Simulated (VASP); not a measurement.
All values below come from PBEsol GGA, VASP's PBE PAW potentials (set 64) (plane waves; VASP 6.6.1).

Input for VASP

### INCAR
```
SYSTEM=Ag
PREC=Accurate; ENCUT=520; LREAL=.FALSE.
LASPH=.TRUE.; ICHARG=11
EDIFF=1E-7; NELM=100; ALGO=Normal
LMAXMIX=4
ISMEAR=0; SIGMA=0.05
GGA=PS
LWAVE=.FALSE.; LCHARG=.FALSE.; LORBIT=11
```

POSCAR:
```
Ag
1.0
  0.0000000000   2.0248907049   2.0248907049
  2.0248907049   0.0000000000   2.0248907049
  2.0248907049   2.0248907049   0.0000000000
Ag
1
Direct
  0.0000000000   0.0000000000   0.0000000000
```

**KPOINTS**
```
k-points along high-symmetry lines
15
Line-mode
Reciprocal
  0.000000   0.000000   0.000000 ! GAMMA
  0.500000   0.000000   0.500000 ! X

  0.500000   0.000000   0.500000 ! X
  0.625000   0.250000   0.625000 ! U

  0.375000   0.375000   0.750000 ! K
  0.000000   0.000000   0.000000 ! GAMMA

  0.000000   0.000000   0.000000 ! GAMMA
  0.500000   0.500000   0.500000 ! L

  0.500000   0.500000   0.500000 ! L
  0.500000   0.250000   0.750000 ! W

  0.500000   0.250000   0.750000 ! W
  0.500000   0.000000   0.500000 ! X
```

POTCAR, in this order: Ag (PBE.64 set). Program: vasp_std. Read from the step before: CHGCAR.

Output

### OUTCAR
```
 ion  position               nearest neighbor table
   1  0.000  0.000  0.000-
  LATTYP: Found a face centered cubic cell.
 ALAT       =     4.0497814098
 Subroutine PRICEL returns:
 Original cell was already a primitive cell.
 Subroutine GETGRP returns: Found 48 space group operations
The static configuration has the point symmetry O_h .
The dynamic configuration has the point symmetry O_h .
 Subroutine INISYM returns: Found 48 space group operations
   k-points           NKPTS =     90   k-points in BZ     NKDIM =     90   number of bands    NBANDS=      9
   number of dos      NEDOS =    301   number of ions     NIONS =      1
   total plane-waves  NPLWV =  13824
   dimension x,y,z NGX =    24 NGY =   24 NGZ =   24
   dimension x,y,z NGXF=    48 NGYF=   48 NGZF=   48
   ions per type =               1
   PREC   = accura    normal or accurate (medium, high low for compatibility)
   ISTART =      0    job   : 0-new  1-cont  2-samecut
   ICHARG =     11    charge: 1-file 2-atom 10-const
   ISPIN  =      1    spin polarized calculation?
   LNONCOLLINEAR =      F non collinear calculations
   LSORBIT =      F    spin-orbit coupling
   INIWAV =      1    electr: 0-lowe 1-rand  2-diag
   ENCUT  =  520.0 eV  38.22 Ry    6.18 a.u.   5.32  5.32  5.32*2*pi/ulx,y,z
   NELM   =    100;   NELMIN=  2; NELMDL= -5     # of ELM steps
   EDIFF  = 0.1E-06   stopping-criterion for ELM
   LREAL  =      F    real-space projection
   NLSPLINE    = F    spline interpolate recip. space projectors
   LMAXMIX     =    4 max onsite mixed and CHGCAR
   VOSKOWN=      0    Vosko Wilk Nusair interpolation
   EDIFFG = 0.1E-05   stopping-criterion for IOM
   NSW    =      0    number of steps for IOM
   NBLOCK =      1;   KBLOCK =      1    inner block; outer block
   IBRION =     -1    ionic relax: 0-MD 1-quasi-New 2-CG
   NFREE  =      0    steps in history (QN), initial steepest desc. (CG)
   ISIF   =      2    stress and relaxation
   ISYM   =      2    0-nonsym 1-usesym 2-fastsym
   TEIN   =    0.0    initial temperature
   TEBEG  =    0.0;   TEEND  =   0.0 temperature during run
   SMASS  =  -3.00    Nose mass-parameter (am)
   PSTRESS=    0.0 pullay stress
   NELECT =      11.0000    total number of electrons
   EFERMI =   0.00;   METHOD = LEGACY
   ISMEAR =     0;   SIGMA  =   0.05  broadening in eV -4-tet -1-fermi 0-gaus
   IALGO  =     38    algorithm
   LDIAG  =      T    sub-space diagonalisation (order eigenvalues)
   IMIX   =      4    mixing-type and parameters
     AMIX     =   0.40;   BMIX     =  1.00
     AMIX_MAG =   1.60;   BMIX_MAG =  1.00
     AMIN     =   0.10
   GGA     = PS    functional components
   VOSKOWN =     0    Vosko Wilk Nusair interpolation
   LHFCALC =     F    Hartree Fock is set to
   LHFONE  =     F    Hartree Fock one center treatment
   AEXX    =    0.0000 exact exchange contribution
   IVDW    =     0    specifies the selected vdW correction
   LEPSILON=     F    determine dielectric tensor
   LRPA    =     F    only Hartree local field effects (RPA)
  energy-cutoff  :      520.00
  volume of cell :       16.60
      direct lattice vectors                 reciprocal lattice vectors
     0.000000000  2.024890705  2.024890705    -0.246926908  0.246926908  0.246926908
     2.024890705  0.000000000  2.024890705     0.246926908 -0.246926908  0.246926908
     2.024890705  2.024890705  0.000000000     0.246926908  0.246926908 -0.246926908
 k-point     1 :   0.0000 0.0000 0.0000  plane waves:     459
 k-point     2 :   0.0357 0.0000 0.0357  plane waves:     451
 k-point     3 :   0.0714 0.0000 0.0714  plane waves:     443
 k-point     4 :   0.1071 0.0000 0.1071  plane waves:     443
 k-point     5 :   0.1429 0.0000 0.1429  plane waves:     451
 k-point     6 :   0.1786 0.0000 0.1786  plane waves:     451
 k-point     7 :   0.2143 0.0000 0.2143  plane waves:     455
 k-point     8 :   0.2500 0.0000 0.2500  plane waves:     456
 k-point     9 :   0.2857 0.0000 0.2857  plane waves:     444
 k-point    10 :   0.3214 0.0000 0.3214  plane waves:     444
 k-point    11 :   0.3571 0.0000 0.3571  plane waves:     444
...
```

### OSZICAR
```
       N       E                     dE             d eps       ncg     rms          rms(c)
DAV:   1     0.446747983619E+02    0.44675E+02   -0.58369E+03  1684   0.111E+03
DAV:   2    -0.344738727956E+01   -0.48122E+02   -0.46131E+02  1662   0.210E+02
DAV:   3    -0.381343452063E+01   -0.36605E+00   -0.36599E+00  1935   0.221E+01
DAV:   4    -0.381427035172E+01   -0.83583E-03   -0.83581E-03  1887   0.946E-01
DAV:   5    -0.381427731200E+01   -0.69603E-05   -0.69605E-05  1860   0.732E-02
DAV:   6    -0.381427738992E+01   -0.77921E-07   -0.77754E-07  1865   0.647E-03
   1 F= -.38142774E+01 E0= -.38139663E+01  d E =-.622266E-03
```

**OUTCAR**
```
 val. band max:        9.7669772334   @ k =   0.4643   0.0000   0.4643

 cond. band min:       9.7755723034   @ k =   0.5000   0.4107   0.5893



 k-point     1 :       0.0000    0.0000    0.0000
  band No.  band energies     occupation
      1       0.5760      2.00000
      2       3.7347      2.00000
      3       3.7347      2.00000
      4       3.7347      2.00000
      5       4.8317      2.00000
      6       4.8317      2.00000
      7      24.6449      0.00000
      8      28.3746      0.00000
      9      28.3746      0.00000

 k-point     2 :       0.0357    0.0000    0.0357
  band No.  band energies     occupation
      1       0.6308      2.00000
      2       3.7121      2.00000
      3       3.7551      2.00000
      4       3.7551      2.00000
      5       4.8089      2.00000
      6       4.8412      2.00000
      7      24.6699      0.00000
      8      28.1361      0.00000
      9      28.2548      0.00000

 k-point     3 :       0.0714    0.0000    0.0714
  band No.  band energies     occupation
      1       0.7931      2.00000
      2       3.6460      2.00000
      3       3.8160      2.00000
      4       3.8160      2.00000
      5       4.7437      2.00000
      6       4.8694      2.00000
      7      24.7419      0.00000
      8      27.5778      0.00000
      9      27.8849      0.00000

 k-point     4 :       0.1071    0.0000    0.1071
  band No.  band energies     occupation
      1       1.0558      2.00000
      2       3.5411      2.00000
      3       3.9161      2.00000
      4       3.9161      2.00000
      5       4.6462      2.00000
      6       4.9151      2.00000
      7      24.8538      0.00000
      8      26.9385      0.00000
      9      27.2620      0.00000

 k-point     5 :       0.1429    0.0000    0.1429
  band No.  band energies     occupation
      1       1.4035      2.00000
      2       3.4043      2.00000
      3       4.0535      2.00000
      4       4.0535      2.00000
...
```

The density is held fixed in this step, so its total energy and stress have no physical meaning. The occupations and the two band edges come from filling the k-points of the path alone, not a full mesh, so they don't give the true Fermi level, and the small space between the edges is no gap: silver is a metal.

The compound is Ag in the fcc structure. It was relaxed first.
